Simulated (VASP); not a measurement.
These are PBE GGA, VASP's PBE PAW potentials (set 64) (plane waves; VASP) values and carry that method's errors.

Input for VASP

INCAR:
```
LASPH  =  T   # aspherical one-centre terms
PREC  =  Accurate
SYSTEM  =  Nb
LWAVE  =  F
LCHARG  =  F
ENCUT  =  400
NELM  =  100   # most electronic steps
ALGO  =  Normal   # blocked Davidson
BMIX  =  1.0
AMIX  =  0.1
SIGMA  =  0.1
ISMEAR  =  1
ISIF  =  2
GGA  =  PE
LMAXMIX  =  4
IMIX  =  1
LREAL  =  F   # projection in real space or not
EDIFF  =  1E-6
```

File KPOINTS:
```
kpoints
0
G
 14 14 14
0 0 0
```

### POSCAR
```
Nb
1
   -1.6561570000     1.6689980000     1.6272970000
    1.6561570000    -1.6689980000     1.6272970000
    1.6561570000     1.6689980000    -1.6272970000
Nb
1
Direct
  0.0000000000   0.0000000000   0.0000000000
```

POTCAR, in this order: Nb_sv (PBE.64 set). Program: vasp_std.

Output

### OSZICAR
```
       N       E                     dE             d eps       ncg     rms          rms(c)
DAV:   1     0.944090937686E+02    0.94409E+02   -0.66144E+03  8640   0.107E+03
DAV:   2    -0.649073760552E+01   -0.10090E+03   -0.98567E+02  9432   0.383E+02
DAV:   3    -0.104426320925E+02   -0.39519E+01   -0.37649E+01 12536   0.633E+01
DAV:   4    -0.106250144572E+02   -0.18238E+00   -0.18110E+00 11546   0.126E+01
DAV:   5    -0.106334531625E+02   -0.84387E-02   -0.84358E-02 13192   0.206E+00    0.741E+00
DAV:   6    -0.105030589297E+02    0.13039E+00   -0.48186E-02 13300   0.281E+00    0.616E+00
DAV:   7    -0.104111447421E+02    0.91914E-01   -0.33471E-02 13258   0.234E+00    0.512E+00
DAV:   8    -0.103467250744E+02    0.64420E-01   -0.23556E-02 13238   0.195E+00    0.427E+00
DAV:   9    -0.103017802916E+02    0.44945E-01   -0.16696E-02 13230   0.164E+00    0.357E+00
DAV:  10    -0.102705797992E+02    0.31200E-01   -0.11796E-02 13238   0.137E+00    0.300E+00
DAV:  11    -0.102490389693E+02    0.21541E-01   -0.83259E-03 13222   0.115E+00    0.253E+00
DAV:  12    -0.102342577705E+02    0.14781E-01   -0.58646E-03 13228   0.966E-01    0.214E+00
DAV:  13    -0.102241862474E+02    0.10072E-01   -0.41355E-03 13230   0.812E-01    0.182E+00
DAV:  14    -0.102173805508E+02    0.68057E-02   -0.29099E-03 13230   0.682E-01    0.156E+00
DAV:  15    -0.102128280315E+02    0.45525E-02   -0.20537E-03 13222   0.574E-01    0.135E+00
DAV:  16    -0.102098216059E+02    0.30064E-02   -0.14481E-03 13264   0.483E-01    0.117E+00
DAV:  17    -0.102078695931E+02    0.19520E-02   -0.10259E-03 13244   0.408E-01    0.102E+00
DAV:  18    -0.102066314870E+02    0.12381E-02   -0.72648E-04 13260   0.344E-01    0.892E-01
DAV:  19    -0.102058725382E+02    0.75895E-03   -0.51820E-04 13266   0.292E-01    0.788E-01
DAV:  20    -0.102054316138E+02    0.44092E-03   -0.36935E-04 13288   0.248E-01    0.699E-01
DAV:  21    -0.102051986815E+02    0.23293E-03   -0.26575E-04 13260   0.211E-01    0.623E-01
DAV:  22    -0.102050990969E+02    0.99585E-04   -0.19113E-04 13204   0.180E-01    0.558E-01
DAV:  23    -0.102050826145E+02    0.16482E-04   -0.13924E-04 13186   0.155E-01    0.502E-01
DAV:  24    -0.102051157240E+02   -0.33109E-04   -0.10126E-04 13132   0.133E-01    0.452E-01
DAV:  25    -0.102051763601E+02   -0.60636E-04   -0.74716E-05 13110   0.115E-01    0.409E-01
DAV:  26    -0.102052502531E+02   -0.73893E-04   -0.55036E-05 13110   0.999E-02    0.370E-01
DAV:  27    -0.102053283773E+02   -0.78124E-04   -0.41186E-05 13052   0.871E-02    0.336E-01
DAV:  28    -0.102054052426E+02   -0.76865E-04   -0.30933E-05 13058   0.762E-02    0.305E-01
DAV:  29    -0.102054776808E+02   -0.72438E-04   -0.23395E-05 13236   0.669E-02    0.277E-01
DAV:  30    -0.102055440433E+02   -0.66362E-04   -0.17870E-05 13222   0.591E-02    0.252E-01
DAV:  31    -0.102056036595E+02   -0.59616E-04   -0.13717E-05 13310   0.523E-02    0.230E-01
DAV:  32    -0.102056564577E+02   -0.52798E-04   -0.10584E-05 12846   0.464E-02    0.209E-01
DAV:  33    -0.102057026972E+02   -0.46240E-04   -0.80829E-06 10846   0.414E-02    0.190E-01
DAV:  34    -0.102057428997E+02   -0.40203E-04   -0.71277E-06 12218   0.373E-02    0.174E-01
DAV:  35    -0.102057776399E+02   -0.34740E-04   -0.51240E-06 10068   0.332E-02    0.158E-01
DAV:  36    -0.102058075040E+02   -0.29864E-04   -0.43696E-06  9928   0.300E-02    0.144E-01
DAV:  37    -0.102058330793E+02   -0.25575E-04   -0.31812E-06  8398   0.267E-02    0.131E-01
DAV:  38    -0.102058549295E+02   -0.21850E-04   -0.32098E-06  8674   0.251E-02    0.120E-01
DAV:  39    -0.102058735499E+02   -0.18620E-04   -0.21614E-06  6982   0.221E-02    0.109E-01
DAV:  40    -0.102058893876E+02   -0.15838E-04   -0.20903E-06  6788   0.205E-02    0.992E-02
DAV:  41    -0.102059028583E+02   -0.13471E-04   -0.16072E-06  6126   0.182E-02    0.903E-02
DAV:  42    -0.102059142858E+02   -0.11428E-04   -0.13339E-06  5670   0.173E-02    0.822E-02
DAV:  43    -0.102059239742E+02   -0.96884E-05   -0.11196E-06  5002   0.159E-02    0.748E-02
DAV:  44    -0.102059321834E+02   -0.82091E-05   -0.10223E-06  4678   0.158E-02    0.679E-02
DAV:  45    -0.102059391570E+02   -0.69736E-05   -0.11550E-06  5876   0.152E-02    0.620E-02
DAV:  46    -0.102059450822E+02   -0.59252E-05   -0.87377E-07  5192   0.139E-02    0.564E-02
DAV:  47    -0.102059501127E+02   -0.50306E-05   -0.71799E-07  4780   0.129E-02    0.513E-02
DAV:  48    -0.102059543884E+02   -0.42756E-05   -0.61428E-07  4592   0.122E-02    0.466E-02
DAV:  49    -0.102059580196E+02   -0.36313E-05   -0.52866E-07  4402   0.115E-02    0.424E-02
DAV:  50    -0.102059611076E+02   -0.30880E-05   -0.48156E-07  4402   0.111E-02    0.385E-02
DAV:  51    -0.102059637387E+02   -0.26310E-05   -0.44164E-07  4394   0.105E-02    0.350E-02
DAV:  52    -0.102059659839E+02   -0.22452E-05   -0.39980E-07  4364   0.100E-02    0.318E-02
DAV:  53    -0.102059679020E+02   -0.19181E-05   -0.35901E-07  4370   0.942E-03    0.290E-02
DAV:  54    -0.102059695447E+02   -0.16427E-05   -0.31492E-07  4364   0.883E-03    0.264E-02
DAV:  55    -0.102059709518E+02   -0.14071E-05   -0.27597E-07  4364   0.815E-03    0.240E-02
DAV:  56    -0.102059721613E+02   -0.12095E-05   -0.23634E-07  4364   0.756E-03    0.218E-02
DAV:  57    -0.102059732007E+02   -0.10394E-05   -0.20366E-07  4364   0.692E-03    0.199E-02
DAV:  58    -0.102059740945E+02   -0.89377E-06   -0.17160E-07  4364   0.638E-03
   1 F= -.10205974E+02 E0= -.10205797E+02  d E =-.531336E-03
```

**OUTCAR**
```
------------------------ aborting loop because EDIFF is reached ----------------------------------------
  FORCE on cell =-STRESS in cart. coord.  units (eV):
  Direction    XX          YY          ZZ          XY          YZ          ZX
  --------------------------------------------------------------------------------------
  Total        0.0008807     -0.0735227      0.2454556      0.0000000      0.0000000      0.0000000
  in kB        0.0784233     -6.5470872     21.8574465      0.0000000      0.0000000      0.0000000
  external PRESSURE =       5.1295942 kB  Pullay stress =       0.0000000 kB
  volume of cell :       17.99
      direct lattice vectors                 reciprocal lattice vectors
    -1.656157000  1.668998000  1.627297000     0.000000000  0.299580946  0.307257987
     1.656157000 -1.668998000  1.627297000     0.301903745  0.000000000  0.307257987
     1.656157000  1.668998000 -1.627297000     0.301903745  0.299580946  0.000000000
 POSITION                                       TOTAL-FORCE (eV/Angst)
 -----------------------------------------------------------------------------------
      0.00000      0.00000      0.00000         0.000000     -0.000000     -0.000000
 -----------------------------------------------------------------------------------
    total drift:                                0.000000     -0.000000      0.000000
  FREE ENERGIE OF THE ION-ELECTRON SYSTEM (eV)
  ---------------------------------------------------
  free  energy   TOTEN  =       -10.2059740945 eV

  energy  without entropy=      -10.2054427586  energy(sigma->0) =      -10.20579698
```
(Selected blocks of OUTCAR.)

The crystal is bcc Nb with its cell strained to body-centred orthorhombic (Immm). The cell was not relaxed at this level, and its one atom stays on its ideal site. The run is one of a series of settings (AMIX = 0.1, BMIX = 1.0, IMIX = 1 against the base run), some of them coarse on purpose.
